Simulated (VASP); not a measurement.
These are PBE GGA, VASP's PBE PAW potentials (set 64) (plane waves; VASP) values and carry that method's errors.

The input files of a VASP run:

### KPOINTS
```
Automatic
0
Gamma
1 1 1
```

INCAR:
```
! general
SYSTEM =Cd31Te31
PREC   =Normal
ENCUT  =400   ! plane-wave cut-off (eV)
LREAL  =Auto   ! projection in real space or not
LASPH  =.TRUE.   ! aspherical one-centre terms
ISYM   =0
NELECT =557.0

! electronic loop
EDIFF  =1E-5
NELM   =100   ! most electronic steps
NELMIN =4
ALGO   =Fast
LMAXMIX=4

! smearing
ISMEAR =0
SIGMA  =0.05   ! width (eV)

! functional
GGA    =PE   ! PBE

! spin
ISPIN  =2
MAGMOM =62*0.0484
NUPDOWN=3

! ions
IBRION =2   ! conjugate gradients
NSW    =120
ISIF   =2   ! forces and stress, cell fixed
EDIFFG =-0.03   ! ionic stop

! output
LWAVE  =.FALSE.
LCHARG =.FALSE.
LORBIT =10
```

### POSCAR
```
Cd31Te31
1.0
 13.2498873621   0.0000000000   0.0000000000
  0.0000000000  13.2498873621   0.0000000000
  0.0000000000   0.0000000000  13.2498873621
Cd Te
31 31
Cartesian
  6.6380971887  13.2462000271  13.2483132344
  9.9303037439   3.3222779642  13.1667548075
  9.9293097307  13.1651398437   3.3248111082
  0.0087693227  13.2420621933  13.2434273358
  3.3113610561   3.3480354524   0.0035476269
  6.6241674801   6.6260735228  13.1659637190
  9.9033995932   9.9381891613   0.0005147647
  3.3110801823   0.0055390796   3.3527428300
  6.2087436066   2.9457930174   2.9435822816
 10.3039391859   7.0421217018   2.9442397411
  6.6229509377  13.1638583318   6.6262643742
 10.3046053173   2.9437887401   7.0427946239
  9.9032367163  13.2480766444   9.9390011396
  0.0000640831   6.6124997433  13.2467295602
  3.3201387752   9.9298965285   0.0031722337
  0.0872596520   3.3226066939   3.3254543637
  3.3335114599   6.7655014740   3.4199330181
  6.4893518783   9.9140605268   3.4216261642
 13.2496282765  13.2463556497   6.6119262762
  3.3370477276   3.4229116153   6.7689926047
  9.8224541300   9.9116036439   6.7690515998
  3.3203023981   0.0022710241   9.9307574704
  6.4928331669   3.4205796272   9.9139765397
  9.8193175451   6.7703293501   9.9132575399
 13.2435462999   9.9364819703   3.3535239241
  0.0846377179   6.6254787990   6.6260341110
  3.3653408084   9.8906939238   6.5426987073
 13.2437116148   3.3523984297   9.9360431141
  3.3668002874   6.5409498745   9.8920647929
  6.7062196720   9.8796773553   9.8786233108
  0.0052258563   9.9249501229   9.9252645772
  8.3358964382   1.6487657769   1.6496454581
 11.5999528405   4.9154280358   1.6513855525
 11.6001008987   1.6494567466   4.9162221917
  1.6742780229   1.6513941875   1.6534150577
  4.9262664596   5.0599846819   1.6548630610
  8.1931095769   8.3234041728   1.6548631392
 11.5978539894  11.5750208468   1.6519500441
  4.9266061046   1.6551779194   5.0639499625
 11.5954791406   8.3234854886   5.0660763786
  8.1927682664   1.6534533830   8.3237533431
 11.5940735011   5.0654683982   8.3237334616
 11.5982449247   1.6508832493  11.5750412569
  1.6360239829   8.2929211851   1.6708634077
  4.9572804445  11.6102483514   1.6741049767
  1.7012166127   4.9769816278   4.9782026367
  5.0962396041   8.1552000459   5.1345407249
  8.2746153010  11.5490367855   4.9766807228
  1.6377944687   1.6708743388   8.2911317587
  5.1004439325   5.1363482652   8.1558995472
  8.1001785451   8.1442897230   8.1433645456
 11.5790953488  11.6048922302   8.2918313633
  4.9608225170   1.6737085030  11.6096864038
  8.2756551655   4.9748156594  11.5526502749
 11.5778044043   8.2922315629  11.6061951645
  1.6531732856  11.5953318813   4.9745872340
  1.6863154277   8.2916839848   8.2934996778
  4.9561456393  11.5674962569   8.2951317367
  1.6521822643   4.9742063130  11.5955704296
  4.9567206818   8.2949710248  11.5675001140
  8.2732792910  11.5910504492  11.5930072522
  1.6599880605  11.5915348267  11.5916045489
```

POTCAR, in this order: Cd Te (PBE.64 set). Program: vasp_gam.

The run wrote:

OSZICAR:
```
...
RMM:   2    -0.146630186402E+03   -0.24338E-03   -0.28136E-03  1344   0.915E-02    0.295E-02
RMM:   3    -0.146630222903E+03   -0.36500E-04   -0.38580E-04  1344   0.349E-02    0.284E-02
RMM:   4    -0.146630225496E+03   -0.25931E-05   -0.59046E-05  1091   0.135E-02
   3 F= -.14663023E+03 E0= -.14661717E+03  d E =-.383112E-02  mag=     3.0000
       N       E                     dE             d eps       ncg     rms          rms(c)
DAV:   1    -0.146630840355E+03   -0.61745E-03   -0.14202E+00  1408   0.189E+00    0.236E-01
RMM:   2    -0.146631797329E+03   -0.95697E-03   -0.11069E-02  1344   0.182E-01    0.567E-02
RMM:   3    -0.146631937429E+03   -0.14010E-03   -0.15086E-03  1344   0.695E-02    0.525E-02
RMM:   4    -0.146631945695E+03   -0.82659E-05   -0.22650E-04  1344   0.268E-02    0.378E-02
RMM:   5    -0.146631948213E+03   -0.25181E-05   -0.64538E-05  1076   0.135E-02
   4 F= -.14663195E+03 E0= -.14661884E+03  d E =-.555384E-02  mag=     3.0000
       N       E                     dE             d eps       ncg     rms          rms(c)
DAV:   1    -0.146626771838E+03    0.51739E-02   -0.56712E+00  1376   0.378E+00    0.477E-01
RMM:   2    -0.146630606380E+03   -0.38345E-02   -0.44382E-02  1344   0.366E-01    0.111E-01
RMM:   3    -0.146631167030E+03   -0.56065E-03   -0.60527E-03  1344   0.139E-01    0.101E-01
RMM:   4    -0.146631199383E+03   -0.32353E-04   -0.91086E-04  1346   0.539E-02    0.712E-02
RMM:   5    -0.146631209782E+03   -0.10399E-04   -0.25565E-04  1345   0.269E-02    0.211E-02
RMM:   6    -0.146631216393E+03   -0.66111E-05   -0.53831E-05  1005   0.107E-02
   5 F= -.14663122E+03 E0= -.14661801E+03  d E =-.482202E-02  mag=     3.0000
       N       E                     dE             d eps       ncg     rms          rms(c)
DAV:   1    -0.146630348696E+03    0.86109E-03   -0.25826E+00  1376   0.255E+00    0.328E-01
RMM:   2    -0.146632076042E+03   -0.17273E-02   -0.19940E-02  1344   0.246E-01    0.739E-02
RMM:   3    -0.146632320962E+03   -0.24492E-03   -0.27008E-03  1344   0.934E-02    0.638E-02
RMM:   4    -0.146632332839E+03   -0.11877E-04   -0.40437E-04  1346   0.360E-02    0.462E-02
RMM:   5    -0.146632335324E+03   -0.24851E-05   -0.11225E-04  1241   0.178E-02    0.151E-02
RMM:   6    -0.146632337751E+03   -0.24274E-05   -0.21386E-05   851   0.695E-03
   6 F= -.14663234E+03 E0= -.14661920E+03  d E =-.594338E-02  mag=     3.0000
       N       E                     dE             d eps       ncg     rms          rms(c)
DAV:   1    -0.146633692385E+03   -0.13571E-02   -0.16580E+00  1376   0.199E+00    0.166E-01
RMM:   2    -0.146634504009E+03   -0.81162E-03   -0.91342E-03  1344   0.172E-01    0.432E-02
RMM:   3    -0.146634624724E+03   -0.12071E-03   -0.12799E-03  1344   0.652E-02    0.424E-02
RMM:   4    -0.146634628044E+03   -0.33199E-05   -0.18195E-04  1341   0.245E-02    0.300E-02
RMM:   5    -0.146634629068E+03   -0.10248E-05   -0.47654E-05   997   0.120E-02
   7 F= -.14663463E+03 E0= -.14662152E+03  d E =-.229132E-02  mag=     3.0000
       N       E                     dE             d eps       ncg     rms          rms(c)
DAV:   1    -0.146635543062E+03   -0.91502E-03   -0.23248E+00  1376   0.236E+00    0.194E-01
RMM:   2    -0.146636689196E+03   -0.11461E-02   -0.12963E-02  1344   0.205E-01    0.541E-02
RMM:   3    -0.146636864360E+03   -0.17516E-03   -0.18329E-03  1344   0.779E-02    0.538E-02
RMM:   4    -0.146636869942E+03   -0.55819E-05   -0.26159E-04  1346   0.293E-02    0.364E-02
RMM:   5    -0.146636873198E+03   -0.32569E-05   -0.69112E-05  1152   0.145E-02
   8 F= -.14663687E+03 E0= -.14662379E+03  d E =-.453545E-02  mag=     3.0000
       N       E                     dE             d eps       ncg     rms          rms(c)
DAV:   1    -0.146634853155E+03    0.20168E-02   -0.92984E+00  1376   0.472E+00    0.390E-01
RMM:   2    -0.146639438646E+03   -0.45855E-02   -0.51763E-02  1344   0.411E-01    0.106E-01
RMM:   3    -0.146640130177E+03   -0.69153E-03   -0.72700E-03  1344   0.155E-01    0.105E-01
RMM:   4    -0.146640152510E+03   -0.22333E-04   -0.10358E-03  1346   0.584E-02    0.739E-02
RMM:   5    -0.146640161267E+03   -0.87568E-05   -0.27639E-04  1342   0.289E-02    0.219E-02
RMM:   6    -0.146640167302E+03   -0.60353E-05   -0.47857E-05   981   0.108E-02
   9 F= -.14664017E+03 E0= -.14662715E+03  d E =-.782955E-02  mag=     3.0000
       N       E                     dE             d eps       ncg     rms          rms(c)
DAV:   1    -0.146618646485E+03    0.21515E-01   -0.37216E+01  1376   0.944E+00    0.787E-01
RMM:   2    -0.146637149528E+03   -0.18503E-01   -0.20789E-01  1344   0.827E-01    0.212E-01
RMM:   3    -0.146639863882E+03   -0.27144E-02   -0.28720E-02  1344   0.308E-01    0.209E-01
RMM:   4    -0.146639964853E+03   -0.10097E-03   -0.40868E-03  1346   0.116E-01    0.158E-01
RMM:   5    -0.146639967992E+03   -0.31396E-05   -0.11468E-03  1344   0.584E-02    0.450E-02
RMM:   6    -0.146639995156E+03   -0.27164E-04   -0.19242E-04  1311   0.217E-02    0.326E-02
RMM:   7    -0.146639988062E+03    0.70940E-05   -0.35901E-05   933   0.963E-03
  10 F= -.14663999E+03 E0= -.14662710E+03  d E =-.765031E-02  mag=     3.0000
       N       E                     dE             d eps       ncg     rms          rms(c)
DAV:   1    -0.146633087857E+03    0.69073E-02   -0.14297E+01  1376   0.584E+00    0.494E-01
RMM:   2    -0.146640135357E+03   -0.70475E-02   -0.79357E-02  1344   0.509E-01    0.130E-01
RMM:   3    -0.146641179697E+03   -0.10443E-02   -0.11064E-02  1344   0.191E-01    0.125E-01
RMM:   4    -0.146641211331E+03   -0.31634E-04   -0.15671E-03  1346   0.719E-02    0.915E-02
RMM:   5    -0.146641214915E+03   -0.35841E-05   -0.41754E-04  1344   0.356E-02    0.276E-02
RMM:   6    -0.146641224254E+03   -0.93387E-05   -0.71490E-05  1057   0.132E-02
  11 F= -.14664122E+03 E0= -.14662826E+03  d E =-.888650E-02  mag=     3.0000
       N       E                     dE             d eps       ncg     rms          rms(c)
DAV:   1    -0.146641734182E+03   -0.51927E-03   -0.41552E+00  1376   0.313E+00    0.272E-01
RMM:   2    -0.146643803013E+03   -0.20688E-02   -0.23157E-02  1344   0.272E-01    0.651E-02
RMM:   3    -0.146644108746E+03   -0.30573E-03   -0.32325E-03  1344   0.103E-01    0.681E-02
RMM:   4    -0.146644121508E+03   -0.12762E-04   -0.46194E-04  1346   0.391E-02    0.551E-02
RMM:   5    -0.146644117850E+03    0.36576E-05   -0.11926E-04  1285   0.191E-02    0.202E-02
RMM:   6    -0.146644121333E+03   -0.34827E-05   -0.22943E-05   867   0.773E-03
  12 F= -.14664412E+03 E0= -.14663129E+03  d E =-.289708E-02  mag=     3.0000
       N       E                     dE             d eps       ncg     rms          rms(c)
DAV:   1    -0.146637672403E+03    0.64454E-02   -0.16201E+01  1376   0.618E+00    0.532E-01
RMM:   2    -0.146645803140E+03   -0.81307E-02   -0.91264E-02  1344   0.542E-01    0.135E-01
RMM:   3    -0.146647018593E+03   -0.12155E-02   -0.12717E-02  1344   0.204E-01    0.142E-01
RMM:   4    -0.146647076035E+03   -0.57442E-04   -0.18186E-03  1346   0.775E-02    0.114E-01
RMM:   5    -0.146647067396E+03    0.86393E-05   -0.47712E-04  1345   0.380E-02    0.402E-02
RMM:   6    -0.146647083564E+03   -0.16168E-04   -0.95278E-05  1178   0.155E-02    0.224E-02
RMM:   7    -0.146647079446E+03    0.41182E-05   -0.16654E-05   825   0.654E-03
  13 F= -.14664708E+03 E0= -.14663452E+03  d E =-.585519E-02  mag=     3.0000
       N       E                     dE             d eps       ncg     rms          rms(c)
DAV:   1    -0.146647651414E+03   -0.56785E-03   -0.68918E-01  1424   0.136E+00    0.197E-01
RMM:   2    -0.146648226583E+03   -0.57517E-03   -0.66528E-03  1344   0.139E-01    0.434E-02
RMM:   3    -0.146648312057E+03   -0.85474E-04   -0.90138E-04  1344   0.537E-02    0.389E-02
RMM:   4    -0.146648319537E+03   -0.74805E-05   -0.13920E-04  1348   0.211E-02    0.316E-02
RMM:   5    -0.146648319372E+03    0.16541E-06   -0.36275E-05   916   0.104E-02
  14 F= -.14664832E+03 E0= -.14663568E+03  d E =-.123993E-02  mag=     3.0000
```

### OUTCAR
```
------------------------ aborting loop because EDIFF is reached ----------------------------------------
  FORCE on cell =-STRESS in cart. coord.  units (eV):
  Direction    XX          YY          ZZ          XY          YZ          ZX
  --------------------------------------------------------------------------------------
  Total       -7.5014167     -7.5425969     -7.5471332     -0.6736963      0.7229324     -0.6757388
  in kB       -5.1667484     -5.1951121     -5.1982366     -0.4640216      0.4979339     -0.4654284
  external PRESSURE =      -5.1866990 kB  Pullay stress =       0.0000000 kB
  volume of cell :     2326.14
      direct lattice vectors                 reciprocal lattice vectors
    13.249887362  0.000000000  0.000000000     0.075472340  0.000000000  0.000000000
     0.000000000 13.249887362  0.000000000     0.000000000  0.075472340  0.000000000
     0.000000000  0.000000000 13.249887362     0.000000000  0.000000000  0.075472340
  FREE ENERGIE OF THE ION-ELECTRON SYSTEM (eV)
  ---------------------------------------------------
  free  energy   TOTEN  =      -146.6483193719 eV

  energy  without entropy=     -146.6230381445  energy(sigma->0) =     -146.63567876

 total charge

# of ion       s       p       d       tot
------------------------------------------
    1        0.460   0.278   9.527  10.265
    2        0.463   0.278   9.528  10.269
    3        0.463   0.278   9.528  10.269
    4        0.462   0.281   9.528  10.270
    5        0.460   0.281   9.527  10.269
    6        0.463   0.281   9.528  10.272
    7        0.460   0.282   9.527  10.269
    8        0.460   0.281   9.527  10.269
    9        0.500   0.253   9.525  10.278
   10        0.500   0.253   9.525  10.278
   11        0.463   0.281   9.528  10.271
   12        0.500   0.253   9.525  10.278
   13        0.460   0.282   9.527  10.269
   14        0.460   0.277   9.527  10.265
   15        0.461   0.280   9.528  10.268
   16        0.463   0.278   9.528  10.269
   17        0.465   0.276   9.526  10.267
   18        0.465   0.277   9.526  10.267
   19        0.460   0.277   9.527  10.265
   20        0.465   0.276   9.526  10.267
   21        0.465   0.276   9.526  10.267
   22        0.461   0.280   9.528  10.269
   23        0.465   0.276   9.526  10.267
   24        0.465   0.276   9.526  10.267
   25        0.460   0.281   9.527  10.268
   26        0.463   0.281   9.528  10.271
   27        0.462   0.280   9.526  10.268
   28        0.460   0.281   9.527  10.269
   29        0.462   0.280   9.526  10.268
   30        0.462   0.280   9.526  10.268
   31        0.461   0.280   9.528  10.269
   32        1.357   2.024   0.017   3.398
   33        1.357   2.024   0.017   3.398
   34        1.357   2.024   0.017   3.398
   35        1.356   2.026   0.017   3.398
   36        1.358   2.024   0.017   3.399
   37        1.358   2.024   0.017   3.399
   38        1.356   2.026   0.017   3.398
   39        1.358   2.024   0.017   3.399
   40        1.358   2.024   0.017   3.399
   41        1.358   2.024   0.017   3.399
   42        1.358   2.024   0.017   3.399
   43        1.356   2.026   0.017   3.398
   44        1.356   2.022   0.017   3.395
   45        1.356   2.022   0.017   3.395
   46        1.356   2.028   0.017   3.401
   47        1.373   1.980   0.016   3.369
   48        1.355   2.028   0.017   3.401
   49        1.356   2.022   0.017   3.395
   50        1.373   1.980   0.016   3.369
   51        1.373   1.980   0.016   3.369
   52        1.356   2.022   0.017   3.395
   53        1.356   2.022   0.017   3.395
   54        1.355   2.028   0.017   3.401
   55        1.356   2.022   0.017   3.395
   56        1.355   2.024   0.017   3.397
   57        1.355   2.028   0.017   3.400
   58        1.355   2.028   0.017   3.400
   59        1.355   2.024   0.017   3.397
   60        1.355   2.028   0.017   3.400
   61        1.355   2.025   0.017   3.397
   62        1.355   2.029   0.017   3.401
--------------------------------------------------
tot         56.531  71.210 295.853 423.595

 magnetization (x)

# of ion       s       p       d       tot
------------------------------------------
    1        0.006   0.001   0.004   0.010
    2        0.011   0.002   0.003   0.016
    3        0.011   0.002   0.003   0.016
    4        0.011   0.001   0.003   0.015
    5        0.008   0.001   0.003   0.012
    6        0.013   0.001   0.003   0.016
    7        0.008   0.001   0.003   0.012
    8        0.008   0.001   0.003   0.012
    9        0.009   0.001   0.001   0.012
   10        0.009   0.001   0.001   0.012
   11        0.013   0.001   0.003   0.016
   12        0.009   0.001   0.001   0.012
   13        0.008   0.001   0.003   0.012
   14        0.006   0.001   0.004   0.010
   15        0.009   0.000   0.003   0.013
   16        0.011   0.002   0.003   0.016
   17        0.008   0.004   0.005   0.017
   18        0.008   0.004   0.005   0.016
   19        0.006   0.001   0.003   0.010
...
```
(Selected blocks of OUTCAR.)

File CONTCAR:
```
Cd31Te31
   1.00000000000000
    13.2498873621000008    0.0000000000000000    0.0000000000000000
     0.0000000000000000   13.2498873621000008    0.0000000000000000
     0.0000000000000000    0.0000000000000000   13.2498873621000008
  Cd              Te
    31    31
Direct
     0.5002284012463437    0.9981574226947092    0.9981496730501790
     0.7486389265281473    0.2513624942061120    0.9957602903158055
     0.7484821989672975    0.9955760060522201    0.2514086613646165
     0.0007238312424631    0.9991128308698571    0.9991396405161668
     0.2484526377830061    0.2518429738920854    0.9994340263622687
     0.5004379612403665    0.4994760446480864    0.9952472297580485
     0.7482061627668321    0.7515566355716036    0.9992690755652485
     0.2486591036225075    0.9995311200364509    0.2521157057017540
     0.4678196003287123    0.2224509297021190    0.2224240866657053
     0.7775286570197595    0.5321982278035853    0.2224575719252642
     0.5005460996698082    0.9950133441779031    0.4996167594187551
     0.7776711622002263    0.2224530797332067    0.5322693217266770
     0.7482590354024585    0.9992064798232622    0.7517143800176701
     0.0014703094089095    0.4997307441766746    0.9980793764492220
     0.2500345283712112    0.7501642794584698    0.0004657613561153
     0.0046850678018501    0.2513645304772107    0.2514821409895128
     0.2520862303603012    0.5105567659657505    0.2579880302038178
     0.4897364137850134    0.7479414637031909    0.2582890808941482
     0.0016069781380569    0.9981362101220802    0.4998235709804147
     0.2522417993943674    0.2581181654551863    0.5106810527210770
     0.7415160479532240    0.7475292622870261    0.5109032745921049
     0.2499159787104017    0.0004628570163524    0.7500816716206739
     0.4898203755903899    0.2582592086397259    0.7480549905499416
     0.7413814533072756    0.5106745837659297    0.7476457684813917
     0.0003505559479817    0.7513158606109969    0.2520121125105287
     0.0053510040286304    0.4996683345250859    0.4996264946966685
     0.2565059784728195    0.7435343846964148    0.4974503475083830
     0.0003510056417729    0.2520294557098675    0.7513182842477477
     0.2564918419475742    0.4974576693451038    0.7436117212514183
     0.5021707684816172    0.7434706529579026    0.7435225106430269
     0.0001535601806010    0.7501555124544586    0.7502412047677522
     0.6268848298368961    0.1235616973274220    0.1236146094508089
     0.8763393069060709    0.3729451066801168    0.1238249981543974
     0.8762697651179213    0.1236693130197442    0.3729833471204637
     0.1248226837337230    0.1248955919648632    0.1250604008969127
     0.3708009270875116    0.3815095856136325    0.1243356697578980
     0.6184965925331007    0.6292745323593028    0.1242742755664763
     0.8749041809209120    0.8752077520536063    0.1250467863570964
     0.3710475653662599    0.1244113185367989    0.3816522280109821
     0.8755107627939698    0.6290494604655362    0.3817092462936399
     0.6186496444376822    0.1242237415918428    0.6293357033463606
     0.8755672450670647    0.3817915222890385    0.6291503825397515
     0.8749570553702383    0.1250644413493582    0.8752388968470406
     0.1241239197148508    0.6258889606910488    0.1260370811439415
     0.3741770808989232    0.8757463422567880    0.1262634483964517
     0.1284305148862613    0.3754097604674089    0.3754674854267567
     0.3856429204531099    0.6143636212999173    0.3874893187276038
     0.6246528600848715    0.8716668976027396    0.3755467920953938
     0.1242132913872495    0.1261744874319153    0.6259124878060969
     0.3857350999836364    0.3875710761406856    0.6145137253551247
     0.6116569441642908    0.6141350154201252    0.6142754619710291
     0.8737521804671935    0.8753839105450325    0.6260498799579373
     0.3741081117192318    0.1261650353623032    0.8757671939662528
     0.6246574792656826    0.3754611868025672    0.8719415396650547
     0.8736792577371383    0.6259698225560048    0.8753939051662463
     0.1271085256824852    0.8727862857896975    0.3772723703624318
     0.1256314858177700    0.6260705235225031    0.6260845440820817
     0.3739841642172114    0.8746187667333509    0.6259193115301116
     0.1270434646633664    0.3772438422408209    0.8728200047566256
     0.3740060380330082    0.6258389689597733    0.8747295146962317
     0.6226000359209536    0.8726433636351453    0.8726979471348558
     0.1252733901914703    0.8750055391122697    0.8750176261658175
```

The cell is charged, with a uniform compensating background. The supercell is sampled at Γ alone, which is coarse: total energies, pressure and levels can be off, energies of defects by several tenths of an eV.

The cell is a supercell with a defect, built from CdTe (zinc blende): vac_Cd-vac_Te, charge +1.
